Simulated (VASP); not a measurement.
Consider the following.

```xyz
5
Lattice="-2.6560 2.6560 2.6560 2.6560 -2.6560 2.6560 2.6560 2.6560 -2.6560" Properties=species:S:1:pos:R:3 pbc="T T T"
Ge     0.0000     0.0000     0.0000
F      1.6748    -1.6748     1.6748
F      0.9812     0.9812     0.9812
F     -1.6748     1.6748     1.6748
F      1.6748     1.6748    -1.6748
```

Calculation: PBE GGA, VASP's PBE PAW potentials (set 64) (plane waves; VASP). Settings: EDIFF = 1E-4, 520 eV cut-off, 5×5×5 Γ-centred mesh, Gaussian smearing of 0.050 eV, potentials Ge_d F.

**Question.** Give the stress tensor in GPa (positive for a compressed cell).

**Answer.** 
```
4.27  0.00  0.00
0.00  4.27  0.00
0.00  0.00  4.27
```
The pressure is its mean diagonal, 4.27 GPa.

The structure comes from a computed database's GeF4 entry (I-43m); how it stands against other phases isn't given here. The cell was not relaxed at this level. The run is one of a series of settings (EDIFF = 1E-4 against the base run), some of them coarse on purpose.
